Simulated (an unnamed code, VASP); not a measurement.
**CaTlH3 in two plane-wave programs**

Wanted: the spread between two codes on one cell, functional and k mesh. The cell is generated by rule, not measured, and may not be a known phase. The cell is taken from a series of runs on this material, whose earlier steps may have relaxed, scaled, displaced or heated it; both programs get it as it stands.

Program: the unnamed code. Level of theory: plane waves, with VASP 6.6.1 beside it; LDA. Results are calculated unless marked as measured.

The structure was built from a prototype and need not be the compound's stable phase.

### 1. The structure

Symmetry: Pm-3m, No. 221, cubic system. Conventional cell: a = 4.606 Å, b = 4.606 Å, c = 4.606 Å, α = 90.00°, β = 90.00°, γ = 90.00°. Tl has 12 H at 3.26 Å nearest. Ca has 6 H at 2.30 Å nearest. Nearest to H lie 2 Ca at 2.30 Å. Farther neighbours are not listed.

As a file:

```cif
data_structure
_symmetry_space_group_name_H-M 'Pm-3m'
_symmetry_Int_Tables_number 221
_cell_length_a 4.6060
_cell_length_b 4.6060
_cell_length_c 4.6060
_cell_angle_alpha 90.000
_cell_angle_beta 90.000
_cell_angle_gamma 90.000
_cell_volume 97.72
loop_
_atom_site_label
_atom_site_type_symbol
_atom_site_symmetry_multiplicity
_atom_site_Wyckoff_symbol
_atom_site_fract_x
_atom_site_fract_y
_atom_site_fract_z
_atom_site_occupancy
Tl1 Tl 1 a 0.00000 0.00000 0.00000 1
Ca1 Ca 1 b 0.50000 0.50000 0.50000 1
H1 H 3 c 0.50000 0.50000 0.00000 1
```

### 2. VASP: single point, LDA

A single point takes one fixed geometry, so differences don't come from the geometry; what else differs is listed under the comparison.

Lines of VASP's logs that name or quote its potential files are left out.

INCAR

```
SYSTEM = CaTlH3
ALGO = Normal ; EDIFF = 1E-6
ENCUT = 520 ; GGA = CA
ISIF = 2 ; ISMEAR = 0
LASPH = .True. ; LCHARG = .False.
LREAL = .False. ; LWAVE = .False.
NBANDS = 21 ; NELM = 80
PREC = Accurate ; SIGMA = 0.1
```

POSCAR

```
CaTlH3
1.0
    4.6060000000      0.0000000000      0.0000000000
    0.0000000000      4.6060000000      0.0000000000
    0.0000000000      0.0000000000      4.6060000000
Tl Ca H
1 1 3
Direct
    0.0000000000      0.0000000000      0.0000000000
    0.5000000000      0.5000000000      0.5000000000
    0.5000000000      0.5000000000      0.0000000000
    0.5000000000      0.0000000000      0.5000000000
    0.0000000000      0.5000000000      0.5000000000
```

KPOINTS

```
k-points
0
Gamma
  4 4 4
  0 0 0
```

The projector-augmented-wave data sets are Tl_d, Ca_sv and H (LDA family, release 64).

Run with:

```
> mpirun -np 1 vasp_std > vasp.out
```

Numbers of over 12 decimals in the logs are rounded to 6 here.

What it wrote:

```text
[banner, memory and clock lines left out]
POSCAR found type information on POSCAR TlCaH
 POSCAR found :  3 types and       5 ions
 LDA part: xc-table for (Slater(with rela. corr.)+CA(PZ))
 , standard interpolation
 POSCAR, INCAR and KPOINTS ok, starting setup
 FFT: planning ... GRIDC
 FFT: planning ... GRID_SOFT
 FFT: planning ... GRID
 WAVECAR not read
 entering main loop
N       E                     dE             d eps       ncg     rms          rms(c)
DAV:   1     0.156760051065E+03    0.15676E+03   -0.12715E+04   420   0.110E+03
DAV:   2    -0.984920348883E+01   -0.16661E+03   -0.16259E+03   470   0.282E+02
DAV:   3    -0.169428888976E+02   -0.70937E+01   -0.70464E+01   686   0.478E+01
DAV:   4    -0.173430782145E+02   -0.40019E+00   -0.39908E+00   597   0.752E+00
DAV:   5    -0.173478123575E+02   -0.47341E-02   -0.47340E-02   550   0.865E-01    0.644E+00
DAV:   6    -0.159534893676E+02    0.13943E+01   -0.15966E+00   481   0.472E+00    0.317E+00
DAV:   7    -0.156144794503E+02    0.33901E+00   -0.16035E+00   497   0.382E+00    0.105E+00
DAV:   8    -0.156180194324E+02   -0.35400E-02   -0.11459E-01   475   0.150E+00    0.339E-01
DAV:   9    -0.156154234902E+02    0.25959E-02   -0.18368E-02   509   0.488E-01    0.116E-01
DAV:  10    -0.156155773219E+02   -0.15383E-03   -0.15766E-03   521   0.194E-01    0.474E-02
DAV:  11    -0.156155321655E+02    0.45156E-04   -0.41433E-04   520   0.720E-02    0.125E-02
DAV:  12    -0.156155313625E+02    0.80298E-06   -0.28464E-05   434   0.202E-02    0.418E-03
DAV:  13    -0.156155318234E+02   -0.46086E-06   -0.26085E-06   400   0.109E-02
   1 F= -.15615532E+02 E0= -.15615532E+02  d E =-.130891E-09
```

Hardware: 1 MPI rank of an x86-64 processor (model not recorded), shared host.

Parts of OUTCAR (step 2):

```text
 ion  position               nearest neighbor table
   1  0.000  0.000  0.000-
   2  0.500  0.500  0.500-
   3  0.500  0.500  0.000-
   4  0.500  0.000  0.500-
   5  0.000  0.500  0.500-

----------------------------------------------------------------------------------------

  volume of cell :      97.7174

  direct lattice vectors                    reciprocal lattice vectors
     4.606000000  0.000000000  0.000000000     0.217108120  0.000000000  0.000000000
     0.000000000  4.606000000  0.000000000     0.000000000  0.217108120  0.000000000
     0.000000000  0.000000000  4.606000000     0.000000000  0.000000000  0.217108120

 Following reciprocal coordinates:
            Coordinates               Weight
  0.000000  0.000000  0.000000      1.000000
  0.250000  0.000000  0.000000      6.000000
  0.500000  0.000000  0.000000      3.000000
  0.250000  0.250000  0.000000     12.000000
  0.500000  0.250000  0.000000     12.000000
  0.500000  0.500000  0.000000      3.000000
  0.250000  0.250000  0.250000      8.000000
  0.500000  0.250000  0.250000     12.000000
  0.500000  0.500000  0.250000      6.000000
  0.500000  0.500000  0.500000      1.000000
   k-points           NKPTS =     10   k-points in BZ     NKDIM =     10   number of bands    NBANDS=     21
   number of dos      NEDOS =    301   number of ions     NIONS =      5
   total plane-waves  NPLWV =  46656
   dimension x,y,z NGX =    36 NGY =   36 NGZ =   36
   dimension x,y,z NGXF=    72 NGYF=   72 NGZF=   72
   ions per type =               1   1   3
   NGX,Y,Z   is equivalent  to a cutoff of  12.99, 12.99, 12.99 a.u.
   NGXF,Y,Z  is equivalent  to a cutoff of  25.99, 25.99, 25.99 a.u.
 SYSTEM =  CaTlH3
   PREC   = accura    normal or accurate (medium, high low for compatibility)
   ISTART =      0    job   : 0-new  1-cont  2-samecut
[...]
9     -10.2120      2.00000
     10      -5.7970      2.00000
     11      -0.5978      2.00000
     12      -0.5978      2.00000
     13      -0.3759      2.00000
     14       3.3658      0.00000
     15       3.3658      0.00000
     16       3.3658      0.00000
     17       5.6723      0.00000
     18       5.6723      0.00000
     19       5.6723      0.00000
     20       8.7907      0.00000
     21       8.7907      0.00000

 k-point     2 :       0.2500    0.0000    0.0000
  band No.  band energies     occupation
      1     -38.6654      2.00000
      2     -19.9813      2.00000
      3     -19.9671      2.00000
      4     -19.9671      2.00000
      5     -10.2470      2.00000
      6     -10.2296      2.00000
      7     -10.2179      2.00000
      8     -10.2179      2.00000
      9     -10.2113      2.00000
     10      -5.4436      2.00000
     11      -1.6348      2.00000
     12      -0.5539      2.00000
     13      -0.1126      2.00000
     14       3.3805      0.00000
     15       3.3805      0.00000
     16       4.2361      0.00000
     17       5.6927      0.00000
     18       5.9715      0.00000
     19       5.9715      0.00000
     20       7.3190      0.00000
     21       8.2089      0.00000

 k-point     3 :       0.5000    0.0000    0.0000
  band No.  band energies     occupation
      1     -38.6650      2.00000
      2     -19.9948      2.00000
      3     -19.9666      2.00000
      4     -19.9666      2.00000
      5     -10.2446      2.00000
      6     -10.2237      2.00000
      7     -10.2237      2.00000
      8     -10.2106      2.00000
      9     -10.2098      2.00000
     10      -4.8907      2.00000
     11      -2.7553      2.00000
     12      -0.5083      2.00000
     13       0.3852      2.00000
     14       3.3746      0.00000
     15       3.3746      0.00000
     16       4.8319      0.00000
     17       5.7135      0.00000
     18       5.9926      0.00000
     19       6.9133      0.00000
     20       6.9133      0.00000
     21       7.3996      0.00000

 k-point     4 :       0.2500    0.2500    0.0000
  band No.  band energies     occupation
      1     -38.6650      2.00000
      2     -19.9807      2.00000
      3     -19.9804      2.00000
      4     -19.9665      2.00000
      5     -10.2369      2.00000
      6     -10.2265      2.00000
      7     -10.2179      2.00000
      8     -10.2179      2.00000
      9     -10.2172      2.00000
     10      -5.1225      2.00000
     11      -1.5541      2.00000
     12      -0.9486      2.00000
     13      -0.3244      2.00000
     14       3.5925      0.00000
     15       3.6453      0.00000
     16       3.9309      0.00000
     17       5.2812      0.00000
     18       6.2849      0.00000
     19       6.3372      0.00000
     20       6.5372      0.00000
     21       7.1234      0.00000

------------------------ aborting loop because EDIFF is reached ----------------------------------------

  FORCE on cell =-STRESS in cart. coord.  units (eV):
  Direction    XX          YY          ZZ          XY          YZ          ZX
  --------------------------------------------------------------------------------------
  augment   124.63075   124.63075   124.63075    -0.00000     0.00000    -0.00000
  -------------------------------------------------------------------------------------
  Total       -3.1936267     -3.1936267     -3.1936267      0.0000000     -0.0000000      0.0000000
  in kB      -52.3628091    -52.3628091    -52.3628091      0.0000000     -0.0000000      0.0000000
  external PRESSURE =     -52.3628091 kB  Pullay stress =       0.0000000 kB

 VOLUME and BASIS-vectors are now :
 -----------------------------------------------------------------------------
  energy-cutoff  :      520.00
  volume of cell :       97.72
      direct lattice vectors                 reciprocal lattice vectors
     4.606000000  0.000000000  0.000000000     0.217108120  0.000000000  0.000000000
     0.000000000  4.606000000  0.000000000     0.000000000  0.217108120  0.000000000
     0.000000000  0.000000000  4.606000000     0.000000000  0.000000000  0.217108120

 POSITION                                       TOTAL-FORCE (eV/Angst)
 -----------------------------------------------------------------------------------
      0.00000      0.00000      0.00000         0.000000      0.000000      0.000000
      2.30300      2.30300      2.30300         0.000000      0.000000      0.000000
      2.30300      2.30300      0.00000         0.000000      0.000000      0.000000
      2.30300      0.00000      2.30300         0.000000      0.000000      0.000000
      0.00000      2.30300      2.30300         0.000000      0.000000      0.000000
 -----------------------------------------------------------------------------------
    total drift:                                0.000000      0.000000      0.000000

  FREE ENERGIE OF THE ION-ELECTRON SYSTEM (eV)
  ---------------------------------------------------
  free  energy   TOTEN  =       -15.6155318234 eV

  energy  without entropy=      -15.6155318233  energy(sigma->0) =      -15.61553182

[... 6 further parts left out ...]
```

The run ends at a pressure of -5.24 GPa.

### 3. The unnamed code: single point, LDA

The unnamed code runs on its default PAW (the set named soft_2) files.

The same cell, functional (in two slightly different forms), mesh and smearing now go to the unnamed code, which takes its cutoff from its data sets.

input.yaml

```yaml
crystal:
  lattice:
    - [4.606, 0.0, 0.0]
    - [0.0, 4.606, 0.0]
    - [0.0, 0.0, 4.606]
  atoms:
    - { symbol: Tl, position: [0.0, 0.0, 0.0] }
    - { symbol: Ca, position: [0.5, 0.5, 0.5] }
    - { symbol: H, position: [0.5, 0.5, 0.0] }
    - { symbol: H, position: [0.5, 0.0, 0.5] }
    - { symbol: H, position: [0.0, 0.5, 0.5] }
kpoints:
  mp_grid: { grid: [4, 4, 4] }
hamiltonian:
  xc: lda
scf:
  occupations: { method: gaussian, width: 0.1 }
output:
  forces: true
  stress: true
  eigenvalues: true
```

Run with:

```
> dft run input.yaml --threads 2 --pin off --max-ram 5120MiB --backend cpu --events-out ev --progress --plain --runs-dir out
```

What it wrote:

```text
Engine: dft, aarch64-unknown-linux-gnu
Pseudopotentials: kind: paw
Pseudopotential: Tl, paw, valence charge 13, recommended cutoff 420 eV (normal), Tl.paw
Pseudopotential: Ca, paw, valence charge 10, recommended cutoff 420 eV (normal), Ca.paw
Pseudopotential: H, paw, valence charge 1, recommended cutoff 420 eV (normal), H.paw
Functional definition: SPW92
  exchange = slater_x
  correlation = pw_c
Crystal: 5 atoms, lattice volume = 97.717 Å³
Basis set: ecut = 420 eV, 1935 PW (Γ)
Bands: 18, of which v1, the nominal top of the filled ones, is band 13 counted from 1 (12 counted from 0)
Symmetry: 48 space group operations
Space group: Pm-3m (ITA 221), of the structure as read, at distance tolerance 4.6e-5 Å
k-points: 10 of 64
Non-local potential: Tl, projectors of the file, l = 0: 2, l = 1: 2, l = 2: 2, l = 3: 1
Non-local potential: Ca, projectors of the file, l = 0: 3, l = 1: 2, l = 2: 2
Non-local potential: H, projectors of the file, l = 0: 2, l = 1: 1
PAW form: soft (Blöchl's): semilocal exchange-correlation on the pseudo side does not see the compensation charge
PAW frozen core: Tl, regenerated for the run's functional, and the local potential with it (the file was generated under x = pbe(κ = 0.804, μ = 0.219515), c = pbe(β = 0.066725))
PAW frozen core: Ca, regenerated for the run's functional, and the local potential with it (the file was generated under x = pbe(κ = 0.804, μ = 0.219515), c = pbe(β = 0.066725))
PAW one-centre angular grid: Tl, 590 points (default); XC on 64 Gauss nodes
PAW one-centre angular grid: Ca, 110 points (default); XC on 64 Gauss nodes
PAW one-centre angular grid: H, 110 points (default); XC on 64 Gauss nodes
Initial density: superposition of atomic densities (neutral atoms: chi_scale 0, normalization atom), corrected by the library's trained network
Initial wavefunctions: pseudopotential atomic-orbital guess
Functional: x = slater, c = lda
SCF iter   1: F=—  HF=-12966.093276 eV  |F-HF|=—  |Δ(HF+E_count)|=         —  Δρ=1.15e-2  dr2=1.32e-1  ethr=1.77e-3  ⟨swp⟩=6.3  Hψ=972  notcnv=0
preconditioner: auto → Resta (q_TF=auto, 2.188 Å⁻¹)  ε∞=3.2  [insulator: Δε(μ)=0.643 eV  Ē_g=10.777 eV  σ=0.100 eV  W_gap=1.00  n_scr=18 (ndim 8)  ℏωp=15.9 eV  f_vac=0.000  D(μ)=0.00/eV (n_scr^D=0)  ε∞_Penn≈3.2]
SCF iter   2: F=—  HF=-12966.054299 eV  |F-HF|=—  |Δ(HF+E_count)|=   3.90e-2  Δρ=4.23e-3  dr2=1.90e-2  ethr=5.06e-4  ⟨swp⟩=1.4  Hψ=270  notcnv=0
SCF iter   3: F=—  HF=-12966.048086 eV  |F-HF|=—  |Δ(HF+E_count)|=   6.21e-3  Δρ=4.77e-4  dr2=1.32e-4  ethr=7.31e-5  ⟨swp⟩=2.0  Hψ=201  notcnv=0  defer=2
SCF iter   4: F=—  HF=-12966.048155 eV  |F-HF|=—  |Δ(HF+E_count)|=   6.83e-5  Δρ=6.34e-5  dr2=3.42e-6  ethr=5.09e-7  ⟨swp⟩=2.5  Hψ=269  notcnv=0  defer=2
SCF iter   5: F=—  HF=-12966.048161 eV  |F-HF|=—  |Δ(HF+E_count)|=   6.24e-6  Δρ=1.19e-5  dr2=1.28e-7  ethr=1.31e-8  ⟨swp⟩=2.7  Hψ=265  notcnv=0  defer=2
SCF iter   6: F=-12966.048161 eV  HF=-12966.048161 eV  |F-HF|=3.29e-9  |Δ(HF+E_count)|=   4.22e-8  Δρ=3.10e-6  dr2=8.71e-9  ethr=3.85e-10  ⟨swp⟩=8.0  Hψ=865  notcnv=0
SCF 1 converged in 6 iterations: F = -12966.048161 eV  dr2 = 8.71e-9
  greatest PAW one-centre occupation: 0.996 electrons in one spin orbital (limit 2), on the Ca atom at site 1 (counted from 0), in its partial waves of l = 0
SCF converged after 6 iterations
Free energy (F): -12966.048161 eV
Harris-Foulkes:  -12966.048161 eV  (|F-HF|=3.29e-9)
Internal energy: -12966.048161 eV  (E = F + TS)
E sigma→0 (E₀):  -12966.048161 eV
Fermi energy:    3.240570 eV
--- Per-component energies (eV) ---
  E_band       = -251.344775
  E_kinetic    = 642.335585
  E_local      = -2020.932851  (includes V_loc(G=0)·N_el)
  E_nonlocal   = 392.287919
  E_hartree    = 708.649749
  E_xc         = -387.120231
  E_vxc        = -342.874415  (∫ρ·V_xc dr)
  E_paw        = -10683.656991  (= ΣΔE_a)
  E_vpaw       = -339.459420  (= ΣTr[D̂ρ^β])
  E_aug_tail   = -0.003087  (compensation charges beyond the density's cutoff)
  E_ewald      = -1617.749858
  E_core_change = 0.141605  (= ΣΔE_core)
  E_smearing   = -0.000000  (= −TS)
  E_closure    = 0.000000  (closes the sum)
  Σ components = -12966.048161   (vs F -12966.048161, Δ=0.00e0)
--- Forces (eV/Å), atoms counted from 1 ---
  atom   1  Tl    -0.00000000     0.00000000     0.00000000
  atom   2  Ca     0.00000000     0.00000000     0.00000000
  atom   3  H      0.00000000    -0.00000000     0.00000000
  atom   4  H     -0.00000000     0.00000000     0.00000000
  atom   5  H      0.00000000     0.00000000    -0.00000000
  max |Σ_I F_I| component: 7.72e-30 eV/Å
--- Stress (GPa, compression-positive) ---
       -5.211989       0.000000       0.000000
        0.000000      -5.211989       0.000000
        0.000000       0.000000      -5.211989
  P = ⅓ Tr σ = -5.2120 GPa (-52.120 kbar)
--- Band table (eV; the first three rows and the last of 10) ---
  k-point 0: bands = [... 9 lower, -3.3781, 1.8492, 1.8492, 2.0372, 5.8061, 5.8061, 5.8061, 8.1120, ... 1 higher]
  k-point 1: bands = [... 9 lower, -3.0278, 0.7995, 1.8930, 2.3173, 5.8224, 5.8224, 6.6743, 8.1324, ... 1 higher]
  k-point 2: bands = [... 9 lower, -2.4837, -0.3118, 1.9389, 2.8119, 5.8183, 5.8183, 7.2720, 8.1530, ... 1 higher]
  k-point 9: bands = [... 9 lower, -1.4810, 2.0830, 2.0830, 2.0830, 3.6692, 3.6692, 3.6692, 7.3729, ... 1 higher]
```

Wall time 0.61 s (2 threads of Arm Neoverse V2, shared host); peak memory 0.3 GiB.

In the SCF lines HF is the Harris–Foulkes energy and dr2 the Hartree energy of the density residual, in eV; the loop may stop once dr2 is under the threshold and the program's other checks hold. Hψ counts applications of the Hamiltonian.

The run ends at a pressure of -5.21 GPa.

### 4. Differences

Known differences besides the potentials themselves: the two LDA forms differ slightly; the cutoff is 420 eV in the unnamed code and 520 eV in VASP; VASP's log shows a relativistic correction to its local exchange, the unnamed code's none. Total energies have different zeros and are not compared.

Compared:

```csv
quantity,unnamed code,VASP,difference
pressure (GPa),-5.21,-5.24,+0.02
gap on the k mesh (eV),0.857,0.837,+0.020
```

A gap on the mesh is an upper bound, since the band edges may lie between its points; neither run holds spin-orbit coupling, which can move the band edges of a compound of Tl.

### 5. Outcome

| Quantity | Value |
| --- | --- |
| difference in gap on the k mesh (single point, LDA) | 0.020 eV |

What this shows: The difference in gap on the k mesh is 0.020 eV (single point, LDA), within the 0.08 eV picked in this series as the mark of a large difference. Such differences can come from data sets, numerical settings and the points named under the comparisons, not from the functional's error against experiment.

[Lines on the potential files, build, host, timing and source positions are cut from VASP's logs without a mark.]

[Logs are printed without paths, hosts, clocks, repeated set-up lines and the standing remarks that a program may print on its own settings, such as how far it seeks lower states.]

[Hosts, paths, dates, database ids (printed as entryN), source tags and the programs' standing remarks are cut or masked in the printed files.]

[VASP runs that did not converge can be left out without a line of their own.]
